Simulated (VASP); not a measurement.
# PbS2 in VASP: a series of runs

Runs on PbS2. Level: PBE. Tasks: single point.

Program: VASP 6.6.1. These are calculated values, not measurements. Logs are shortened: lines on timing, memory, paths and dates and some standing lists are left out, and cuts for length are marked.

## Step 1: The cell of the first run

The cell holds a slab with vacuum, 3 atoms: a = 3.767 Å, b = 3.767 Å, c = 16.250 Å, α = 90.00°, β = 90.00°, γ = 120.00°.

## Step 2: Single point, PBE

INCAR reads:

```
ALGO = Normal
EDIFF = 1E-6
ENCUT = 520
GGA = PE
ISIF = 2
ISMEAR = -1
LASPH = True
LCHARG = False
LREAL = False
LWAVE = False
NBANDS = 20
NELM = 80
PREC = Accurate
SIGMA = 0.05
```

KPOINTS reads:

```
k-points
0
Gamma
  7 7 1
```

POSCAR reads:

```
PbS2
1.0
    3.7674451786      0.0000000000      0.0000000000
   -1.8837225893      3.2627032320      0.0000000000
    0.0000000000      0.0000000000     16.2500000000
Pb S
1 2
Direct
    0.0000000000      0.0000000000      0.5000000000
    0.3333333333      0.6666666667      0.6034632015
    0.3333333333      0.6666666667      0.3965367985
```

Potentials or basis: VASP PAW PBE potentials, release 64 (Pb_d, S).

Launch:

```
$ cat potpaw_PBE.64/Pb_d/POTCAR potpaw_PBE.64/S/POTCAR > POTCAR
$ mpirun -np 1 vasp_std > vasp.out
```

OUTCAR:

```text
EDIFF = 1E-6
   ENCUT = 520
   GGA = PE
   ISIF = 2
   ISMEAR = -1
   LASPH = True
   LREAL = False
   NELM = 80
   PREC = Accurate

 ion  position               nearest neighbor table
   1  0.000  0.000  0.500-   2 2.75   3 2.75   2 2.75   3 2.75   2 2.75   3 2.75
   2  0.333  0.667  0.603-   1 2.75   1 2.75   1 2.75
   3  0.333  0.667  0.397-   1 2.75   1 2.75   1 2.75

  LATTYP: Found a hexagonal cell.
 ALAT       =     3.7674451786
 C/A-ratio  =     4.3132678061

  Lattice vectors:

 A1 = (   3.7674451786,   0.0000000000,   0.0000000000)
 A2 = (  -1.8837225893,   3.2627032320,   0.0000000000)
 A3 = (   0.0000000000,   0.0000000000,  16.2500000000)

Analysis of symmetry for initial positions (statically):
=====================================================================
 Subroutine PRICEL returns:
 Original cell was already a primitive cell.

 Routine SETGRP: Setting up the symmetry group for a
 hexagonal supercell.

 Subroutine GETGRP returns: Found 12 space group operations
 (whereof 12 operations were pure point group operations)
 out of a pool of 24 trial point group operations.

The static configuration has the point symmetry D_3h.

Analysis of symmetry for dynamics (positions and initial velocities):
=====================================================================
 Subroutine PRICEL returns:
 Original cell was already a primitive cell.

 Routine SETGRP: Setting up the symmetry group for a
 hexagonal supercell.

 Subroutine GETGRP returns: Found 12 space group operations
 (whereof 12 operations were pure point group operations)
 out of a pool of 24 trial point group operations.

The dynamic configuration has the point symmetry D_3h.

 Subroutine INISYM returns: Found 12 space group operations
 (whereof 12 operations are pure point group operations),
 and found     1 'primitive' translations

----------------------------------------------------------------------------------------

                                     Primitive cell

  volume of cell :     199.7459

  direct lattice vectors                    reciprocal lattice vectors
     3.767445179  0.000000000  0.000000000     0.265431865  0.153247159  0.000000000
    -1.883722589  3.262703232  0.000000000     0.000000000  0.306494317  0.000000000
     0.000000000  0.000000000 16.250000000     0.000000000  0.000000000  0.061538462

  length of vectors
     3.767445179  3.767445179 16.250000000     0.306494317  0.306494317  0.061538462

  position of ions in fractional coordinates (direct lattice)
     0.000000000  0.000000000  0.500000000
     0.333333333  0.666666667  0.603463201
     0.333333333  0.666666667  0.396536799

  ion indices of the primitive-cell ions
   primitive index   ion index
                 1           1
                 2           2
                 3           3

----------------------------------------------------------------------------------------

 KPOINTS: k-points

Automatic generation of k-mesh.
 Grid dimensions read from file:
 generate k-points for:    7    7    1

 Generating k-lattice:

  Cartesian coordinates                     Fractional coordinates (reciprocal lattice)
     0.037918838  0.021892451  0.000000000     0.142857143  0.000000000  0.000000000
     0.000000000  0.043784902  0.000000000     0.000000000  0.142857143  0.000000000
     0.000000000  0.000000000  0.061538462     0.000000000  0.000000000  1.000000000

  Length of vectors
     0.043784902  0.043784902  0.061538462

  Shift w.r.t. Gamma in fractional coordinates (k-lattice)
     0.000000000  0.000000000  0.000000000

 Subroutine IBZKPT returns following result:
 ===========================================

 Found      8 irreducible k-points:

 Following reciprocal coordinates:
            Coordinates               Weight
  0.000000  0.000000  0.000000      1.000000
  0.142857  0.000000  0.000000      6.000000
  0.285714 -0.000000  0.000000      6.000000
  0.428571 -0.000000  0.000000      6.000000
  0.142857  0.142857  0.000000      6.000000
  0.285714  0.142857  0.000000     12.000000
  0.428571  0.142857  0.000000      6.000000
  0.285714  0.285714  0.000000      6.000000
   k-points           NKPTS =      8   k-points in BZ     NKDIM =      8   number of bands    NBANDS=     20
   number of dos      NEDOS =    301   number of ions     NIONS =      3
   total plane-waves  NPLWV =  98784
   dimension x,y,z NGX =    28 NGY =   28 NGZ =  126
   dimension x,y,z NGXF=    56 NGYF=   56 NGZF=  252
   ions per type =               1   2
   NGX,Y,Z   is equivalent  to a cutoff of  12.36, 12.36, 12.89 a.u.
   NGXF,Y,Z  is equivalent  to a cutoff of  24.71, 24.71, 25.78 a.u.
 SYSTEM =  unknown system
   PREC   = accura    normal or accurate (medium, high low for compatibility)
   ISTART =      0    job   : 0-new  1-cont  2-samecut
   ICHARG =      2    charge: 1-file 2-atom 10-const
   ISPIN  =      1    spin polarized calculation?
   LNONCOLLINEAR =      F non collinear calculations
   LSORBIT =      F    spin-orbit coupling
   LASPH  =      T    aspherical Exc in radial PAW
   ENCUT  =  520.0 eV  38.22 Ry    6.18 a.u.   7.00  7.00 30.21*2*pi/ulx,y,z
   NELM   =     80;   NELMIN=  2; NELMDL= -5     # of ELM steps
   EDIFF  = 0.1E-05   stopping-criterion for ELM
   LREAL  =      F    real-space projection
   EDIFFG = 0.1E-04   stopping-criterion for IOM
   NSW    =      0    number of steps for IOM
   IBRION =     -1    ionic relax: 0-MD 1-quasi-New 2-CG
   NFREE  =      0    steps in history (QN), initial steepest desc. (CG)
   ISIF   =      2    stress and relaxation
   ISYM   =      2    0-nonsym 1-usesym 2-fastsym
   POTIM  = 0.5000    time-step for ionic-motion
   TEBEG  =    0.0;   TEEND  =   0.0 temperature during run
   PSTRESS=    0.0 pullay stress
   NELECT =      26.0000    total number of electrons
   NUPDOWN=      -1.0000    fix difference up-down
   EMIN   =  10.00;   EMAX   =-10.00  energy-range for DOS
   EFERMI =   0.00;   METHOD = LEGACY
   ISMEAR =    -1;   SIGMA  =   0.05  broadening in eV -4-tet -1-fermi 0-gaus
   EFERMI_NEDOS =   21; number of points for ismear=-14 and -15
   IALGO  =     38    algorithm
   IMIX   =      4    mixing-type and parameters
     AMIX     =   0.40;   BMIX     =  1.00
     AMIX_MAG =   1.60;   BMIX_MAG =  1.00
  volume/ion in A,a.u.               =      66.58       449.32
  Fermi-wavevector in a.u.,A,eV,Ry     =   0.829672  1.567854  9.365656  0.688356
  Thomas-Fermi vector in A             =   1.942259
   LORBIT       =      0    0 simple, 1 ext, 2 COOP (PROOUT), +10 PAW based schemes
   GGA     = PE    functional components
   LHFCALC =     F    Hartree Fock is set to
   AEXX    =    0.0000 exact exchange contribution
   IVDW    =     0    specifies the selected vdW correction
   LEPSILON=     F    determine dielectric tensor
   LRPA    =     F    only Hartree local field effects (RPA)
 non-spin polarized calculation
  energy-cutoff  :      520.00
  volume of cell :      199.75
 maximum number of plane-waves:      5399
 NGX is ok and might be reduce to    28
   NGX = 13   NGY = 13   NGZ = 61

 number of electron      25.9999991 magnetization

 Free energy of the ion-electron system (eV)
  ---------------------------------------------------
  ext. energy  EPLUGINS =         0.00000000
  ---------------------------------------------------
  free energy    TOTEN  =       -11.00624936 eV

  energy without entropy =      -10.99830241  energy(sigma->0) =      -11.00227589

 E-fermi :  -2.4584     XC(G=0):  -4.1628

 val. band max:       -2.5702947812   @ k =   0.0000   0.0000   0.0000
 cond. band min:      -2.3356139400   @ k =   0.4286  -0.0000   0.0000
 fundamental gap:      0.2346808412
 Fermi energy:        -2.4583964583

 k-point     1 :       0.0000    0.0000    0.0000
  band No.  band energies     occupation
      1     -19.0715      2.00000
      2     -19.0715      2.00000
      3     -18.9808      2.00000
      4     -18.9288      2.00000
      5     -18.9288      2.00000
      6     -15.7962      2.00000
[... 12 lines left out ...]
     19       3.9400      0.00000
     20       4.9570      0.00000

 k-point     2 :       0.1429    0.0000    0.0000
  band No.  band energies     occupation
      1     -19.0875      2.00000
      2     -19.0445      2.00000
      3     -18.9650      2.00000
      4     -18.9619      2.00000
      5     -18.9338      2.00000
      6     -15.5784      2.00000
[... 12 lines left out ...]
     19       4.1416      0.00000
     20       5.1647      0.00000

 k-point     3 :       0.2857   -0.0000    0.0000
  band No.  band energies     occupation
      1     -19.1252      2.00000
      2     -19.0416      2.00000
      3     -18.9828      2.00000
      4     -18.9449      2.00000
      5     -18.9190      2.00000
      6     -14.9874      2.00000
[... 12 lines left out ...]
     19       4.7114      0.00000
     20       5.6740      0.00000

 k-point     4 :       0.4286   -0.0000    0.0000
  band No.  band energies     occupation
      1     -19.1557      2.00000
      2     -19.0989      2.00000
      3     -18.9539      2.00000
      4     -18.9325      2.00000
      5     -18.8856      2.00000
      6     -14.3288      2.00000
[... 12 lines left out ...]
     19       5.3533      0.00000
     20       6.3058      0.00000

 k-point     5 :       0.1429    0.1429    0.0000
  band No.  band energies     occupation
      1     -19.1027      2.00000
      2     -19.0177      2.00000
      3     -19.0155      2.00000
      4     -18.9452      2.00000
      5     -18.9276      2.00000
      6     -15.1708      2.00000
[... 12 lines left out ...]
     19       4.4979      0.00000
     20       5.6257      0.00000

 k-point     6 :       0.2857    0.1429    0.0000
  band No.  band energies     occupation
      1     -19.1223      2.00000
      2     -19.0767      2.00000
      3     -18.9730      2.00000
      4     -18.9619      2.00000
      5     -18.8914      2.00000
      6     -14.5124      2.00000
[... 12 lines left out ...]
     19       5.2662      0.00000
     20       6.0936      0.00000

 k-point     7 :       0.4286    0.1429    0.0000
  band No.  band energies     occupation
      1     -19.1329      2.00000
      2     -19.1014      2.00000
      3     -18.9696      2.00000
      4     -18.9464      2.00000
      5     -18.8815      2.00000
      6     -14.1182      2.00000
[... 12 lines left out ...]
     19       5.7922      0.00000
     20       6.5368      0.00000

 k-point     8 :       0.2857    0.2857    0.0000
  band No.  band energies     occupation
      1     -19.0922      2.00000
      2     -19.0919      2.00000
      3     -18.9871      2.00000
      4     -18.9809      2.00000
      5     -18.8831      2.00000
      6     -14.0373      2.00000
[... 12 lines left out ...]
     19       6.1248      0.00000
     20       6.5969      0.00000

------------------------ aborting loop because EDIFF is reached ----------------------------------------

  FORCE on cell =-STRESS in cart. coord.  units (eV):
  Direction    XX          YY          ZZ          XY          YZ          ZX
  --------------------------------------------------------------------------------------
  -------------------------------------------------------------------------------------
  Total       -0.0344495     -0.0344495     -0.0402147      0.0000000      0.0000000      0.0000000
  in kB       -0.2763219     -0.2763219     -0.3225655      0.0000000      0.0000000      0.0000000
  external PRESSURE =      -0.2917365 kB  Pullay stress =       0.0000000 kB

 VOLUME and BASIS-vectors are now :
 -----------------------------------------------------------------------------
  energy-cutoff  :      520.00
  volume of cell :      199.75
      direct lattice vectors                 reciprocal lattice vectors
     3.767445179  0.000000000  0.000000000     0.265431865  0.153247159  0.000000000
    -1.883722589  3.262703232  0.000000000     0.000000000  0.306494317  0.000000000
     0.000000000  0.000000000 16.250000000     0.000000000  0.000000000  0.061538462

 POSITION                                       TOTAL-FORCE (eV/Angst)
 -----------------------------------------------------------------------------------
      0.00000      0.00000      8.12500         0.000000      0.000000      0.000000
     -0.00000      2.17514      9.80628        -0.000000     -0.000000     -0.003218
     -0.00000      2.17514      6.44372         0.000000      0.000000      0.003218
 -----------------------------------------------------------------------------------
    total drift:                                0.000000     -0.000000     -0.000000

  FREE ENERGIE OF THE ION-ELECTRON SYSTEM (eV)
  ---------------------------------------------------
  free  energy   TOTEN  =       -11.0062493648 eV

  energy  without entropy=      -10.9983024085  energy(sigma->0) =      -11.00227589
```

It took 47 s on 1 thread of Intel Xeon 8259CL, shared host; peak memory 0.3 GiB.

What came out:

```yaml
Free_energy: -11.0062 eV
Largest_force: 0.003 eV/Å
Band_gap_on_the_k_mesh: 0.23 eV (least direct gap 0.36 eV)
```

Forces on the atoms (eV/Å):
```
Pb   0.000  0.000  0.000
S    0.000  0.000 -0.003
S    0.000  0.000  0.003
```

Caveat: there is no dipole correction, which matters where the two faces differ; spin-orbit coupling is left out, which moves the levels of the heavy elements.

## Step 3: Single point, PBE

INCAR reads:

```
ALGO = Normal
EDIFF = 1E-6
ENCUT = 520
GGA = PE
ISIF = 2
ISMEAR = -1
LASPH = T
LCHARG = F
LREAL = F
LWAVE = F
NBANDS = 20
NELM = 100
PREC = Accurate
SIGMA = 0.05
```

KPOINTS is that of step 2.

POSCAR reads:

```
PbS2
1.0
    3.7660499933      0.0000000000      0.0000000000
   -1.8830249967      3.2614949661      0.0000000000
    0.0000000000      0.0000000000     16.2500000000
Pb S
1 2
Direct
    0.0000000000      0.0000000000      0.5000000000
    0.3333333333      0.6666666667      0.6035983130
    0.3333333333      0.6666666667      0.3964016870
```

Potentials or basis: VASP PAW PBE potentials, release 64 (Pb_d, S).

Launch:

```
$ cat potpaw_PBE.64/Pb_d/POTCAR potpaw_PBE.64/S/POTCAR > POTCAR
$ mpirun -np 1 vasp_std > vasp.out
```

OUTCAR:

```text
EDIFF = 1E-6
   ENCUT = 520
   GGA = PE
   ISIF = 2
   ISMEAR = -1
   LASPH = T
   LREAL = F
   NELM = 100
   PREC = Accurate

 ion  position               nearest neighbor table
   1  0.000  0.000  0.500-   2 2.75   3 2.75   2 2.75   3 2.75   2 2.75   3 2.75
   2  0.333  0.667  0.604-   1 2.75   1 2.75   1 2.75
   3  0.333  0.667  0.396-   1 2.75   1 2.75   1 2.75

  LATTYP: Found a hexagonal cell.
 ALAT       =     3.7660499933
 C/A-ratio  =     4.3148657158

[... 357 lines left out ...]

  FORCE on cell =-STRESS in cart. coord.  units (eV):
  Direction    XX          YY          ZZ          XY          YZ          ZX
  --------------------------------------------------------------------------------------
  -------------------------------------------------------------------------------------
  Total       -0.0207269     -0.0207269     -0.1111784      0.0000000      0.0000000      0.0000000
  in kB       -0.1663754     -0.1663754     -0.8924318      0.0000000      0.0000000      0.0000000
  external PRESSURE =      -0.4083942 kB  Pullay stress =       0.0000000 kB

 VOLUME and BASIS-vectors are now :
 -----------------------------------------------------------------------------
  energy-cutoff  :      520.00
  volume of cell :      199.60
      direct lattice vectors                 reciprocal lattice vectors
     3.766049993  0.000000000  0.000000000     0.265530198  0.153303931  0.000000000
    -1.883024997  3.261494966  0.000000000     0.000000000  0.306607862  0.000000000
     0.000000000  0.000000000 16.250000000     0.000000000  0.000000000  0.061538462

 POSITION                                       TOTAL-FORCE (eV/Angst)
 -----------------------------------------------------------------------------------
      0.00000      0.00000      8.12500         0.000000     -0.000000      0.000000
     -0.00000      2.17433      9.80847        -0.000000      0.000000     -0.024324
     -0.00000      2.17433      6.44153        -0.000000      0.000000      0.024324
 -----------------------------------------------------------------------------------
    total drift:                                0.000000     -0.000000     -0.000000

  FREE ENERGIE OF THE ION-ELECTRON SYSTEM (eV)
  ---------------------------------------------------
  free  energy   TOTEN  =       -11.0061898590 eV

  energy  without entropy=      -10.9981526846  energy(sigma->0) =      -11.00217127
```

OSZICAR:

```text
N       E                     dE             d eps       ncg     rms          rms(c)
DAV:   1     0.237689221990E+03    0.23769E+03   -0.10631E+04   320   0.105E+03
DAV:   2     0.133548523081E+02   -0.22433E+03   -0.21949E+03   412   0.272E+02
DAV:   3    -0.106933123802E+02   -0.24048E+02   -0.23767E+02   408   0.104E+02
DAV:   4    -0.115529429435E+02   -0.85963E+00   -0.85902E+00   392   0.274E+01
DAV:   5    -0.115833378996E+02   -0.30395E-01   -0.30392E-01   496   0.453E+00    0.629E+00
DAV:   6    -0.110242099715E+02    0.55913E+00   -0.13923E+00   492   0.135E+01    0.458E+00
DAV:   7    -0.110072228865E+02    0.16987E-01   -0.32135E-01   392   0.346E+00    0.128E+00
DAV:   8    -0.110055724389E+02    0.16504E-02   -0.38726E-02   472   0.192E+00    0.519E-01
DAV:   9    -0.110060464334E+02   -0.47399E-03   -0.35901E-03   352   0.433E-01    0.164E-01
DAV:  10    -0.110060257649E+02    0.20668E-04   -0.58971E-04   480   0.203E-01    0.114E-01
DAV:  11    -0.110061544365E+02   -0.12867E-03   -0.20866E-04   356   0.104E-01    0.378E-02
DAV:  12    -0.110061505616E+02    0.38750E-05   -0.14158E-05   352   0.262E-02    0.303E-02
DAV:  13    -0.110061781197E+02   -0.27558E-04   -0.13471E-05   380   0.182E-02    0.879E-03
DAV:  14    -0.110061767214E+02    0.13983E-05   -0.19703E-06   296   0.756E-03    0.424E-03
DAV:  15    -0.110061827431E+02   -0.60217E-05   -0.55058E-07   292   0.359E-03    0.159E-03
DAV:  16    -0.110061872762E+02   -0.45331E-05   -0.24195E-07   308   0.245E-03    0.153E-03
DAV:  17    -0.110061893274E+02   -0.20512E-05   -0.77048E-08   284   0.132E-03    0.726E-04
DAV:  18    -0.110061898590E+02   -0.53164E-06   -0.24199E-08   284   0.939E-04
   1 F= -.11006190E+02 E0= -.11002171E+02  d E =-.803717E-02
```

stdout:

```text
POSCAR found type information on POSCAR PbS
 POSCAR found :  2 types and       3 ions
 scaLAPACK will be used
 LDA part: xc-table for (Slater+PW92), standard interpolation
 POSCAR, INCAR and KPOINTS ok, starting setup
 FFT: planning ... GRIDC
 FFT: planning ... GRID_SOFT
 FFT: planning ... GRID
 WAVECAR not read
 entering main loop
```

It took 40 s on 1 thread of Intel Xeon 8259CL, shared host; peak memory 0.3 GiB.

What came out:

| Quantity | Value |
| --- | --- |
| Free energy | -11.0062 eV |
| Largest force | 0.024 eV/Å |
| Band gap on the k mesh | 0.23 eV (least direct gap 0.36 eV) |

Forces in eV/Å, atoms in the order of the input:
```
Pb   0.000  0.000  0.000
S    0.000  0.000 -0.024
S    0.000  0.000  0.024
```

Levels at points of the mesh, in eV from the valence-band top:
| k point | band 10 | band 11 | band 12 | band 13 | band 14 | band 15 | band 16 | band 17 |
| --- | --- | --- | --- | --- | --- | --- | --- | --- |
| (0.00, 0.00, 0.00) | -0.56 | -0.56 | 0.00 | 0.00 | 0.36 | 4.34 | 5.28 | 5.28 |

Caveat: there is no dipole correction, which matters where the two faces differ; spin-orbit coupling is left out, which moves the levels of the heavy elements.
